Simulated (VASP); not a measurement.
# Hf2CuSb3 (P1) in VASP: single point with r2SCAN

Aim: the single point of Hf2CuSb3 with r2SCAN.

Program: VASP 6.6.1. These are calculated values, not measurements. Logs are shortened: lines on timing, memory, paths and dates and some standing lists are left out, and cuts for length are marked.

## Step 1: The cell of the first run

The typed cell holds 6 atoms: a = 3.911 Å, b = 3.987 Å, c = 8.439 Å, α = 91.02°, β = 91.13°, γ = 90.36°.

## Step 2: Single point, r2SCAN

Contents of POSCAR:

```
Hf2CuSb3
1.0
    3.9104950000     -0.0124060000     -0.0382520000
   -0.0124060000      3.9867790000     -0.0350100000
   -0.0838330000     -0.0767280000      8.4381160000
Sb Cu Hf
3 1 2
Direct
    0.4660580000      0.5385360000      0.9944500000
    0.9452820000      0.5051580000      0.3712210000
    0.5486190000      0.9936210000      0.6216630000
    0.9914070000      0.9821500000      0.0099990000
    0.9842260000      0.4574070000      0.7073430000
    0.4989000000      0.0104590000      0.2435860000
```

Contents of INCAR.step1:

```
PREC = Accurate
ENCUT = 520
ISMEAR = -1
SIGMA = 0.1
LREAL = F
LASPH = T
NELM = 60
NBANDS = 32
GGA = PE
ALGO = Normal
EDIFF = 1E-4
LWAVE = T
LCHARG = F
```

Contents of INCAR.step2:

```
PREC = Accurate
ENCUT = 520
EDIFF = 1E-7
ISMEAR = -1
SIGMA = 0.1
LREAL = F
LASPH = T
NELM = 60
ALGO = Normal
ISIF = 2
LWAVE = F
LCHARG = F
METAGGA = R2SCAN
LMIXTAU = T
NBANDS = 32
ISTART = 1
```

Contents of KPOINTS:

```
Automatic mesh
0
Gamma
  5 5 2
  0.5 0.5 0
```

Potentials or basis: VASP PAW PBE potentials, release 64 (Sb, Cu, Hf_pv).

On the command line:

```sh
cat potpaw_PBE.64/Sb/POTCAR potpaw_PBE.64/Cu/POTCAR potpaw_PBE.64/Hf_pv/POTCAR > POTCAR
cp INCAR.step1 INCAR
mpirun -np 1 vasp_std > vasp.out
cp INCAR.step2 INCAR
mpirun -np 1 vasp_std > vasp.out
```

OUTCAR:

```text
PREC = Accurate
   ENCUT = 520
   EDIFF = 1E-7
   ISMEAR = -1
   LREAL = F
   LASPH = T
   NELM = 60
   ISIF = 2
   METAGGA = R2SCAN
   ISTART = 1

 ion  position               nearest neighbor table
   1  0.466  0.539  0.994-   4 2.58   4 2.70   6 2.80   4 2.89   6 3.00   4 3.04   5 3.05   5 3.20
                             2 3.66   3 3.68
   2  0.945  0.505  0.371-   6 2.81   5 2.85   6 2.88   6 3.13   6 3.17   3 3.27   3 3.36   1 3.66
                             3 3.66   3 3.77
   3  0.549  0.994  0.622-   5 2.59   5 2.84   5 2.98   5 3.17   6 3.19   2 3.27   2 3.36   2 3.66
                             1 3.68   2 3.77
   4  0.991  0.982  0.010-   1 2.58   1 2.70   6 2.77   6 2.78   1 2.89   1 3.04   5 3.21   5 3.27

   5  0.984  0.457  0.707-   3 2.59   3 2.84   2 2.85   3 2.98   1 3.05   3 3.17   1 3.20   4 3.21
                             4 3.27
   6  0.499  0.010  0.244-   4 2.77   4 2.78   1 2.80   2 2.81   2 2.88   1 3.00   2 3.13   2 3.17
                             3 3.19

  LATTYP: Found a triclinic cell.
 ALAT       =     3.9107017618
 B/A-ratio  =     1.4324849378
 C/A-ratio  =     2.1578943541
 COS(alpha) =     0.0010444353
 COS(beta)  =     0.0196852458
 COS(gamma) =     0.7024985700

  Lattice vectors:

 A1 = (   3.9104950000,  -0.0124060000,  -0.0382520000)
 A2 = (   3.9229010000,  -3.9991850000,  -0.0032420000)
 A3 = (   0.0838330000,   0.0767280000,  -8.4381160000)

Analysis of symmetry for initial positions (statically):
=====================================================================
 Subroutine PRICEL returns:
 Original cell was already a primitive cell.

 Routine SETGRP: Setting up the symmetry group for a
 triclinic supercell.

 Subroutine GETGRP returns: Found  1 space group operations
 (whereof  1 operations were pure point group operations)
 out of a pool of  2 trial point group operations.

The static configuration has the point symmetry C_1 .

Analysis of symmetry for dynamics (positions and initial velocities):
=====================================================================
 Subroutine PRICEL returns:
 Original cell was already a primitive cell.

 Routine SETGRP: Setting up the symmetry group for a
 triclinic supercell.

 Subroutine GETGRP returns: Found  1 space group operations
 (whereof  1 operations were pure point group operations)
 out of a pool of  2 trial point group operations.

The dynamic configuration has the point symmetry C_1 .

 Subroutine INISYM returns: Found  1 space group operations
 (whereof  1 operations are pure point group operations),
 and found     1 'primitive' translations

----------------------------------------------------------------------------------------

                                     Primitive cell

  volume of cell :     131.5279

  direct lattice vectors                    reciprocal lattice vectors
     3.910495000 -0.012406000 -0.038252000     0.255749625  0.000818216  0.002548322
    -0.012406000  3.986779000 -0.035010000     0.000818216  0.250851701  0.002289130
    -0.083833000 -0.076728000  8.438116000     0.001162769  0.001044501  0.118530916

  length of vectors
     3.910701762  3.986952019  8.438881252     0.255763629  0.250863480  0.118541221

  position of ions in fractional coordinates (direct lattice)
     0.466058000  0.538536000  0.994450000
     0.945282000  0.505158000  0.371221000
     0.548619000  0.993621000  0.621663000
     0.991407000  0.982150000  0.009999000
     0.984226000  0.457407000  0.707343000
     0.498900000  0.010459000  0.243586000

  ion indices of the primitive-cell ions
   primitive index   ion index
                 1           1
                 2           2
                 3           3
                 4           4
                 5           5
                 6           6

----------------------------------------------------------------------------------------

 KPOINTS: Automatic mesh

Automatic generation of k-mesh.
 Grid dimensions read from file:
 generate k-points for:    5    5    2

 Generating k-lattice:

  Cartesian coordinates                     Fractional coordinates (reciprocal lattice)
     0.051149925  0.000163643  0.000509664     0.200000000 -0.000000000  0.000000000
     0.000163643  0.050170340  0.000457826     0.000000000  0.200000000  0.000000000
     0.000581385  0.000522250  0.059265458     0.000000000  0.000000000  0.500000000

  Length of vectors
     0.051152726  0.050172696  0.059270611

  Shift w.r.t. Gamma in fractional coordinates (k-lattice)
     0.500000000  0.500000000  0.000000000

 Subroutine IBZKPT returns following result:
 ===========================================

 Found     26 irreducible k-points:

 Following reciprocal coordinates:
            Coordinates               Weight
  0.100000  0.100000  0.000000      2.000000
  0.300000  0.100000 -0.000000      2.000000
  0.500000  0.100000  0.000000      2.000000
 -0.300000  0.100000 -0.000000      2.000000
 -0.100000  0.100000 -0.000000      2.000000
  0.100000  0.300000 -0.000000      2.000000
[... 16 lines left out ...]
 -0.100000  0.300000  0.500000      2.000000
  0.100000  0.500000  0.500000      2.000000
 [... further k-points ...]
   k-points           NKPTS =     26   k-points in BZ     NKDIM =     26   number of bands    NBANDS=     32
   number of dos      NEDOS =    301   number of ions     NIONS =      6
   total plane-waves  NPLWV =  57600
   dimension x,y,z NGX =    30 NGY =   30 NGZ =   64
   dimension x,y,z NGXF=    60 NGYF=   60 NGZF=  128
   ions per type =               3   1   2
   NGX,Y,Z   is equivalent  to a cutoff of  12.75, 12.51, 12.61 a.u.
   NGXF,Y,Z  is equivalent  to a cutoff of  25.51, 25.02, 25.22 a.u.
 SYSTEM =  unknown system
   PREC   = accura    normal or accurate (medium, high low for compatibility)
   ISTART =      1    job   : 0-new  1-cont  2-samecut
   ICHARG =      0    charge: 1-file 2-atom 10-const
   ISPIN  =      1    spin polarized calculation?
   LNONCOLLINEAR =      F non collinear calculations
   LSORBIT =      F    spin-orbit coupling
   LASPH  =      T    aspherical Exc in radial PAW
   ENCUT  =  520.0 eV  38.22 Ry    6.18 a.u.   7.27  7.41 15.69*2*pi/ulx,y,z
   NELM   =     60;   NELMIN=  2; NELMDL=  0     # of ELM steps
   EDIFF  = 0.1E-06   stopping-criterion for ELM
   LREAL  =      F    real-space projection
   EDIFFG = 0.1E-05   stopping-criterion for IOM
   NSW    =      0    number of steps for IOM
   IBRION =     -1    ionic relax: 0-MD 1-quasi-New 2-CG
   NFREE  =      0    steps in history (QN), initial steepest desc. (CG)
   ISIF   =      2    stress and relaxation
   ISYM   =      2    0-nonsym 1-usesym 2-fastsym
   POTIM  = 0.5000    time-step for ionic-motion
   TEBEG  =    0.0;   TEEND  =   0.0 temperature during run
   PSTRESS=    0.0 pullay stress
   NELECT =      46.0000    total number of electrons
   NUPDOWN=      -1.0000    fix difference up-down
   EMIN   =  10.00;   EMAX   =-10.00  energy-range for DOS
   EFERMI =   0.00;   METHOD = LEGACY
   ISMEAR =    -1;   SIGMA  =   0.10  broadening in eV -4-tet -1-fermi 0-gaus
   EFERMI_NEDOS =   21; number of points for ismear=-14 and -15
   IALGO  =     38    algorithm
   IMIX   =      4    mixing-type and parameters
     AMIX     =   0.40;   BMIX     =  1.00
     AMIX_MAG =   1.60;   BMIX_MAG =  1.00
  volume/ion in A,a.u.               =      21.92       147.93
  Fermi-wavevector in a.u.,A,eV,Ry     =   1.153422  2.179651 18.100941  1.330382
  Thomas-Fermi vector in A             =   2.290066
   LORBIT       =      0    0 simple, 1 ext, 2 COOP (PROOUT), +10 PAW based schemes
   METAGGA = R2SCAN    functional components
   LHFCALC =     F    Hartree Fock is set to
   AEXX    =    0.0000 exact exchange contribution
   IVDW    =     0    specifies the selected vdW correction
   LEPSILON=     F    determine dielectric tensor
   LRPA    =     F    only Hartree local field effects (RPA)
 non-spin polarized calculation
  energy-cutoff  :      520.00
  volume of cell :      131.53
 maximum number of plane-waves:      3568
 NGX is ok and might be reduce to    30
   NGX = 15   NGY = 15   NGZ = 31

 number of electron      46.0000005 magnetization

 Free energy of the ion-electron system (eV)
  ---------------------------------------------------
  ext. energy  EPLUGINS =         0.00000000
  ---------------------------------------------------
  free energy    TOTEN  =      -179.59935652 eV

  energy without entropy =     -179.48970780  energy(sigma->0) =     -179.54453216

 E-fermi :   7.4399     XC(G=0): -11.5821

 val. band max:        7.4180827961   @ k =   0.3000   0.1000   0.5000
 cond. band min:       7.4507761356   @ k =  -0.1000   0.1000  -0.0000
 fundamental gap:      0.0326933395
 Fermi energy:         7.4398936227

 k-point     1 :       0.1000    0.1000    0.0000
  band No.  band energies     occupation
      1     -24.9805      2.00000
      2     -24.9304      2.00000
      3     -24.9041      2.00000
      4     -24.7507      2.00000
      5     -24.7047      2.00000
      6     -24.6817      2.00000
[... 24 lines left out ...]
     31      10.7047      0.00000
     32      12.1762      0.00000

 k-point     2 :       0.3000    0.1000   -0.0000
  band No.  band energies     occupation
      1     -24.9765      2.00000
      2     -24.9411      2.00000
      3     -24.9221      2.00000
      4     -24.7480      2.00000
      5     -24.7129      2.00000
      6     -24.7006      2.00000
[... 24 lines left out ...]
     31      12.0178      0.00000
     32      12.5091      0.00000
[... 733 lines left out ...]
     31      11.6594      0.00000
     32      12.1932      0.00000

 k-point    24 :       0.1000    0.5000    0.5000
  band No.  band energies     occupation
      1     -25.0276      2.00000
      2     -24.9272      2.00000
      3     -24.8957      2.00000
      4     -24.7533      2.00000
      5     -24.7429      2.00000
      6     -24.6758      2.00000
[... 24 lines left out ...]
     31      11.9324      0.00000
     32      12.2935      0.00000

 [... further k-points ...]

------------------------ aborting loop because EDIFF is reached ----------------------------------------

  FORCE on cell =-STRESS in cart. coord.  units (eV):
  Direction    XX          YY          ZZ          XY          YZ          ZX
  --------------------------------------------------------------------------------------
  -------------------------------------------------------------------------------------
  Total        1.8410408      2.6877824      3.8888979      2.2011703      2.6158961      2.4970540
  in kB       22.4262178     32.7406066     47.3717199     26.8130523     31.8649399     30.4172922
  external PRESSURE =      34.1795148 kB  Pullay stress =       0.0000000 kB

 VOLUME and BASIS-vectors are now :
 -----------------------------------------------------------------------------
  energy-cutoff  :      520.00
  volume of cell :      131.53
      direct lattice vectors                 reciprocal lattice vectors
     3.910495000 -0.012406000 -0.038252000     0.255749625  0.000818216  0.002548322
    -0.012406000  3.986779000 -0.035010000     0.000818216  0.250851701  0.002289130
    -0.083833000 -0.076728000  8.438116000     0.001162769  0.001044501  0.118530916

 POSITION                                       TOTAL-FORCE (eV/Angst)
 -----------------------------------------------------------------------------------
      1.73247      2.06494      8.35460         0.349895     -1.301678     -0.970929
      3.65913      1.97374      3.07856         1.441168      0.203951     -0.819321
      2.08093      3.90684      5.18989        -2.425365     -1.691524     -0.579151
      3.86387      3.90255      0.01206        -0.356233      0.515371     -0.441787
      3.78384      1.75710      5.91498         2.131521      2.007648      1.976221
      1.93040      0.01682      2.03596        -1.140985      0.266232      0.834967
 -----------------------------------------------------------------------------------
    total drift:                                0.000061      0.002627      0.000943

  FREE ENERGIE OF THE ION-ELECTRON SYSTEM (eV)
  ---------------------------------------------------
  free  energy   TOTEN  =      -179.5993565185 eV

  energy  without entropy=     -179.4897078031  energy(sigma->0) =     -179.54453216
```

Run time: 15 min. Hardware: 1 thread of Intel Xeon (Emerald Rapids), shared host; peak memory 0.31 GiB.

Results:

| Quantity | Value |
| --- | --- |
| Free energy | -179.5994 eV |
| Pressure | 3.4 GPa |
| Largest force | 3.533 eV/Å |
| Band gap on the k mesh | zero (bands 23 and 24 overlap by 1.82 eV) |

Forces on the atoms (eV/Å):
```
Sb   0.350 -1.302 -0.971
Sb   1.441  0.204 -0.819
Sb  -2.425 -1.692 -0.579
Cu  -0.356  0.515 -0.442
Hf   2.132  2.008  1.976
Hf  -1.141  0.266  0.835
```

Caveat: the k points lie up to 0.37 Å⁻¹ apart, too coarse for converged energies and pressures of a metal; the PAW data sets were made with another functional, which shifts forces and pressure a little; spin-orbit coupling is left out, which moves the levels of the heavy elements.

The gap in the log of VASP goes by the Fermi energy; the results here count the filled bands.